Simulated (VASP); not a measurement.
# Rb4Sn2Au7 (P1) in VASP: single point with PBE

Aim: the single point of Rb4Sn2Au7 with PBE.

Everything below comes from runs of VASP 6.6.1. Logs are shortened: lines on timing, memory, paths and dates and some standing lists are left out, and cuts for length are marked.

### 1 Starting point

The typed cell holds 13 atoms: a = 6.904 Å, b = 6.875 Å, c = 10.471 Å, α = 70.42°, β = 108.27°, γ = 120.74°.

The cell was built by a generator and needn't be a form met in nature.

### 2 Single point, PBE

INCAR

```
ALGO = Fast
EDIFF = 1E-6
ENCUT = 520
GGA = PE
ISIF = 2
ISMEAR = -1
LASPH = T
LCHARG = F
LREAL = F
LWAVE = F
NBANDS = 82
NELM = 100
PREC = Accurate
SIGMA = 0.1
```

KPOINTS

```
Automatic mesh
0
Gamma
  3 3 2
  0 0.5 0.5
```

POSCAR

```
Rb4Sn2Au7
1.0
    6.9037330000     -0.0359320000      0.0671670000
   -3.4829850000      5.9271000000      0.0148930000
   -3.3664750000      2.0674850000      9.6966540000
Sn Rb Au
2 4 7
Direct
    0.4353180000      0.5414570000      0.3315670000
    0.6103330000      0.4933240000      0.6329150000
    0.8036030000      0.1637340000      0.4481030000
    0.1491590000      0.7891620000      0.5618640000
    0.7037810000      0.3218540000      0.0544250000
    0.2766640000      0.6429310000      0.9421410000
    0.9538940000      0.9889100000      0.0290170000
    0.7664070000      0.1457480000      0.7959730000
    0.7476450000      0.7756250000      0.7522590000
    0.2254920000      0.2254830000      0.7503030000
    0.1919420000      0.7973880000      0.2369990000
    0.8499880000      0.7688840000      0.2407900000
    0.2357200000      0.1970690000      0.2461310000
```

Potentials or basis: VASP PAW PBE potentials, release 64 (Sn_d, Rb_sv, Au).

Started as:

```console
$ cat potpaw_PBE.64/Sn_d/POTCAR potpaw_PBE.64/Rb_sv/POTCAR potpaw_PBE.64/Au/POTCAR > POTCAR
$ mpirun -np 1 vasp_std > vasp.out
```

OUTCAR:

```text
EDIFF = 1E-6
   ENCUT = 520
   GGA = PE
   ISIF = 2
   ISMEAR = -1
   LASPH = T
   LREAL = F
   NELM = 100
   PREC = Accurate

 ion  position               nearest neighbor table
   1  0.435  0.541  0.332-  13 2.37  12 2.77  11 2.78   2 2.97   6 3.79   3 4.09   3 4.11   3 4.17
                             4 4.44   4 4.54   4 4.67   5 4.71
   2  0.610  0.493  0.633-   9 2.29  10 2.74   8 2.92   1 2.97   4 3.39   3 4.02   5 4.10   3 4.28
                             4 4.35   4 4.39   6 4.56
   3  0.804  0.164  0.448-   9 3.38  10 3.54   8 3.69   5 3.82  12 3.89  13 3.91  11 4.01   2 4.02
                             4 4.02  13 4.04  11 4.05   1 4.09   4 4.09   1 4.11   1 4.17  12 4.18
   4  0.149  0.789  0.562-  12 3.35   2 3.39  11 3.48  13 3.53   6 3.70   9 3.84  10 3.86  10 3.94
                             9 4.02   3 4.02   3 4.09   8 4.12   8 4.17   3 4.23   2 4.35   2 4.39
   5  0.704  0.322  0.054-   8 3.53   9 3.59   7 3.61  12 3.73  10 3.75   6 3.76  11 3.82   3 3.82
                            13 3.91   7 3.93  13 3.96  11 3.97   2 4.10  12 4.12   6 4.21   6 4.39
   6  0.277  0.643  0.942-  13 3.57   8 3.67   4 3.70   5 3.76   8 3.78   7 3.78   1 3.79  10 3.84
                            11 3.87   9 3.89   9 3.97   7 3.97  10 3.98  12 4.09   5 4.21   5 4.39
   7  0.954  0.989  0.029-  12 2.32   8 2.54  11 2.69  13 2.75   9 3.27  10 3.44   5 3.61   6 3.78
                             5 3.93   6 3.97   5 4.42   6 4.43
   8  0.766  0.146  0.796-   7 2.54   9 2.67   2 2.92  10 3.09   5 3.53   6 3.67   3 3.69   6 3.78
                             4 4.12   4 4.17
   9  0.748  0.776  0.752-   2 2.29   8 2.67  10 3.17   7 3.27   3 3.38   5 3.59   4 3.84   6 3.89
                             6 3.97   4 4.02
  10  0.225  0.225  0.750-   2 2.74   8 3.09   9 3.17   7 3.44   3 3.54   5 3.75   6 3.84   4 3.86
                             4 3.94   6 3.98
  11  0.192  0.797  0.237-  12 2.28  13 2.64   7 2.69   1 2.78   4 3.48   5 3.82   6 3.87   5 3.97
                             3 4.01   3 4.05
  12  0.850  0.769  0.241-  11 2.28   7 2.32   1 2.77  13 2.79   4 3.35   5 3.73   3 3.89   6 4.09
                             5 4.12   3 4.18
  13  0.236  0.197  0.246-   1 2.37  11 2.64   7 2.75  12 2.79   4 3.53   6 3.57   5 3.91   3 3.91
                             5 3.96   3 4.04

  LATTYP: Found a triclinic cell.
 ALAT       =     6.9041532319
 B/A-ratio  =     0.9957384145
 C/A-ratio  =     1.5326518890
 COS(alpha) =     0.0018363350
 COS(beta)  =     0.3422389056
 COS(gamma) =     0.5110709561

  Lattice vectors:

 A1 = (  -6.9037330000,   0.0359320000,  -0.0671670000)
 A2 = (  -3.4829850000,   5.9271000000,   0.0148930000)
 A3 = (  -3.5372580000,  -2.0315530000,  -9.7638210000)

Analysis of symmetry for initial positions (statically):
=====================================================================
 Subroutine PRICEL returns:
 Original cell was already a primitive cell.

 Routine SETGRP: Setting up the symmetry group for a
 triclinic supercell.

 Subroutine GETGRP returns: Found  1 space group operations
 (whereof  1 operations were pure point group operations)
 out of a pool of  2 trial point group operations.

The static configuration has the point symmetry C_1 .

Analysis of symmetry for dynamics (positions and initial velocities):
=====================================================================
 Subroutine PRICEL returns:
 Original cell was already a primitive cell.

 Routine SETGRP: Setting up the symmetry group for a
 triclinic supercell.

 Subroutine GETGRP returns: Found  1 space group operations
 (whereof  1 operations were pure point group operations)
 out of a pool of  2 trial point group operations.

The dynamic configuration has the point symmetry C_1 .

 Subroutine INISYM returns: Found  1 space group operations
 (whereof  1 operations are pure point group operations),
 and found     1 'primitive' translations

----------------------------------------------------------------------------------------

                                     Primitive cell

  volume of cell :     396.2107

  direct lattice vectors                    reciprocal lattice vectors
     6.903733000 -0.035932000  0.067167000     0.144979027  0.085114209  0.032185939
    -3.482985000  5.927100000  0.014893000     0.001229868  0.169529041 -0.035719376
    -3.366475000  2.067485000  9.696654000    -0.001006133 -0.000849949  0.102960272

  length of vectors
     6.904153232  6.874730593 10.470565741     0.171170329  0.173255540  0.102968696

[... 49 lines left out ...]
  Shift w.r.t. Gamma in fractional coordinates (k-lattice)
     0.000000000  0.500000000  0.500000000

 Subroutine IBZKPT returns following result:
 ===========================================

 Found      9 irreducible k-points:

 Following reciprocal coordinates:
            Coordinates               Weight
  0.000000  0.166667  0.250000      2.000000
  0.333333  0.166667  0.250000      2.000000
 -0.333333  0.166667  0.250000      2.000000
  0.000000  0.500000  0.250000      2.000000
  0.333333  0.500000  0.250000      2.000000
 -0.333333  0.500000  0.250000      2.000000
  0.000000 -0.166667  0.250000      2.000000
  0.333333 -0.166667  0.250000      2.000000
 -0.333333 -0.166667  0.250000      2.000000
   k-points           NKPTS =      9   k-points in BZ     NKDIM =      9   number of bands    NBANDS=     82
   number of dos      NEDOS =    301   number of ions     NIONS =     13
   total plane-waves  NPLWV = 233280
   dimension x,y,z NGX =    54 NGY =   54 NGZ =   80
   dimension x,y,z NGXF=   108 NGYF=  108 NGZF=  160
   ions per type =               2   4   7
   NGX,Y,Z   is equivalent  to a cutoff of  13.00, 13.06, 12.70 a.u.
   NGXF,Y,Z  is equivalent  to a cutoff of  26.01, 26.12, 25.40 a.u.
 SYSTEM =  unknown system
   PREC   = accura    normal or accurate (medium, high low for compatibility)
   ISTART =      0    job   : 0-new  1-cont  2-samecut
   ICHARG =      2    charge: 1-file 2-atom 10-const
   ISPIN  =      1    spin polarized calculation?
   LNONCOLLINEAR =      F non collinear calculations
   LSORBIT =      F    spin-orbit coupling
   LASPH  =      T    aspherical Exc in radial PAW
   ENCUT  =  520.0 eV  38.22 Ry    6.18 a.u.  12.84 12.78 19.47*2*pi/ulx,y,z
   NELM   =    100;   NELMIN=  2; NELMDL= -5     # of ELM steps
   EDIFF  = 0.1E-05   stopping-criterion for ELM
   LREAL  =      F    real-space projection
   EDIFFG = 0.1E-04   stopping-criterion for IOM
   NSW    =      0    number of steps for IOM
   IBRION =     -1    ionic relax: 0-MD 1-quasi-New 2-CG
   NFREE  =      0    steps in history (QN), initial steepest desc. (CG)
   ISIF   =      2    stress and relaxation
   ISYM   =      2    0-nonsym 1-usesym 2-fastsym
   POTIM  = 0.5000    time-step for ionic-motion
   TEBEG  =    0.0;   TEEND  =   0.0 temperature during run
   PSTRESS=    0.0 pullay stress
   NELECT =     141.0000    total number of electrons
   NUPDOWN=      -1.0000    fix difference up-down
   EMIN   =  10.00;   EMAX   =-10.00  energy-range for DOS
   EFERMI =   0.00;   METHOD = LEGACY
   ISMEAR =    -1;   SIGMA  =   0.10  broadening in eV -4-tet -1-fermi 0-gaus
   EFERMI_NEDOS =   21; number of points for ismear=-14 and -15
   IALGO  =     68    algorithm
   IMIX   =      4    mixing-type and parameters
     AMIX     =   0.40;   BMIX     =  1.00
     AMIX_MAG =   1.60;   BMIX_MAG =  1.00
  volume/ion in A,a.u.               =      30.48       205.67
  Fermi-wavevector in a.u.,A,eV,Ry     =   1.160128  2.192323 18.312030  1.345896
  Thomas-Fermi vector in A             =   2.296713
   LORBIT       =      0    0 simple, 1 ext, 2 COOP (PROOUT), +10 PAW based schemes
   GGA     = PE    functional components
   LHFCALC =     F    Hartree Fock is set to
   AEXX    =    0.0000 exact exchange contribution
   IVDW    =     0    specifies the selected vdW correction
   LEPSILON=     F    determine dielectric tensor
   LRPA    =     F    only Hartree local field effects (RPA)
 non-spin polarized calculation
 RMM-DIIS sequential band-by-band and
  energy-cutoff  :      520.00
  volume of cell :      396.21
 maximum number of plane-waves:     10686
 NGX is ok and might be reduce to    54
   NGX = 25   NGY = 25   NGZ = 39

 number of electron     140.9999999 magnetization

 Free energy of the ion-electron system (eV)
  ---------------------------------------------------
  ext. energy  EPLUGINS =         0.00000000
  ---------------------------------------------------
  free energy    TOTEN  =       -34.14548755 eV

  energy without entropy =      -34.04116839  energy(sigma->0) =      -34.09332797

 E-fermi :   4.1942     XC(G=0):  -9.0429

 val. band max:        4.1938977186   @ k =   0.0000   0.5000   0.2500
 cond. band min:       4.2686866244   @ k =   0.0000   0.1667   0.2500
 fundamental gap:      0.0747889057
 Fermi energy:         4.1942378989

 k-point     1 :       0.0000    0.1667    0.2500
  band No.  band energies     occupation
      1     -23.7971      2.00000
      2     -23.7666      2.00000
      3     -23.7526      2.00000
      4     -23.7326      2.00000
      5     -17.3376      2.00000
      6     -17.2609      2.00000
[... 754 lines left out ...]
     81       7.7676      0.00000
     82       7.8667      0.00000

------------------------ aborting loop because EDIFF is reached ----------------------------------------

  FORCE on cell =-STRESS in cart. coord.  units (eV):
  Direction    XX          YY          ZZ          XY          YZ          ZX
  --------------------------------------------------------------------------------------
  -------------------------------------------------------------------------------------
  Total       17.5539169     20.8223656     19.9280301     -0.8527968      3.1710132     -3.5044705
  in kB       70.9836589     84.2004496     80.5839799     -3.4484973     12.8227858    -14.1712040
  external PRESSURE =      78.5893628 kB  Pullay stress =       0.0000000 kB

 VOLUME and BASIS-vectors are now :
 -----------------------------------------------------------------------------
  energy-cutoff  :      520.00
  volume of cell :      396.21
      direct lattice vectors                 reciprocal lattice vectors
     6.903733000 -0.035932000  0.067167000     0.144979027  0.085114209  0.032185939
    -3.482985000  5.927100000  0.014893000     0.001229868  0.169529041 -0.035719376
    -3.366475000  2.067485000  9.696654000    -0.001006133 -0.000849949  0.102960272

 POSITION                                       TOTAL-FORCE (eV/Angst)
 -----------------------------------------------------------------------------------
      0.00322      3.87914      3.25239         0.016090      3.670212      1.145053
      0.36464      4.21059      6.18550         0.710948     -5.523656     -2.157848
      3.46905      1.86804      4.40151        -0.043822      0.112183     -0.162739
     -3.61039      5.83373      5.46997         0.520931      0.269249      0.188237
      3.55448      1.99490      0.57980        -0.236040     -0.158562      0.043661
     -3.50100      5.74864      9.16377         0.084039      0.186526     -0.018185
      3.04339      5.88709      0.36017         2.023848      1.694616     -5.339960
      2.10381      2.48199      7.77192        -0.773266      1.179573     -1.397081
     -0.07241      6.12563      7.35616        -0.598794      4.497260      2.893404
     -1.75449      2.87960      7.29393        -0.397096     -0.155860      0.142697
     -2.25003      5.20929      2.32286         8.073224     -0.920079      0.546895
      2.37947      5.02454      2.40340        -9.228605     -3.072839      5.031019
      0.11237      1.66845      2.40541        -0.151458     -1.778623     -0.915153
 -----------------------------------------------------------------------------------
    total drift:                                0.000370      0.000021      0.000479

  FREE ENERGIE OF THE ION-ELECTRON SYSTEM (eV)
  ---------------------------------------------------
  free  energy   TOTEN  =       -34.1454875500 eV

  energy  without entropy=      -34.0411683867  energy(sigma->0) =      -34.09332797
```

Run time: 36 min. Hardware: 1 thread of Intel Xeon Platinum 8559C (Emerald Rapids), shared host; peak memory 0.66 GiB.

Results:

| Quantity | Value |
| --- | --- |
| Free energy | -34.1455 eV |
| Pressure | 7.9 GPa |
| Largest force | 10.951 eV/Å |
| Band gap on the k mesh | none (metal or under the smearing width) |

Forces in eV/Å, atoms in the order of the input:
```
Sn   0.016  3.670  1.145
Sn   0.711 -5.524 -2.158
Rb  -0.044  0.112 -0.163
Rb   0.521  0.269  0.188
Rb  -0.236 -0.159  0.044
Rb   0.084  0.187 -0.018
Au   2.024  1.695 -5.340
Au  -0.773  1.180 -1.397
Au  -0.599  4.497  2.893
Au  -0.397 -0.156  0.143
Au   8.073 -0.920  0.547
Au  -9.229 -3.073  5.031
Au  -0.151 -1.779 -0.915
```

Stress tensor (GPa, compression positive):
```
 7.10 -0.34 -1.42
-0.34  8.42  1.28
-1.42  1.28  8.06
```

Levels at points of the mesh, in eV from the Fermi level:
```tsv
k point	band 68	band 69	band 70	band 71	band 72	band 73	band 74	band 75
(0.00, 0.17, 0.25)	-1.65	-1.33	-0.93	-0.18	0.07	0.44	0.93	1.24
```

Caveat: the k mesh is coarse (spacing up to 0.36 Å⁻¹), so the values aren't converged; forces of over 1 eV/Å show positions far from the minimum, so gaps and moduli don't describe the material at rest. Spin-orbit coupling is left out, which matters for the levels of Au.
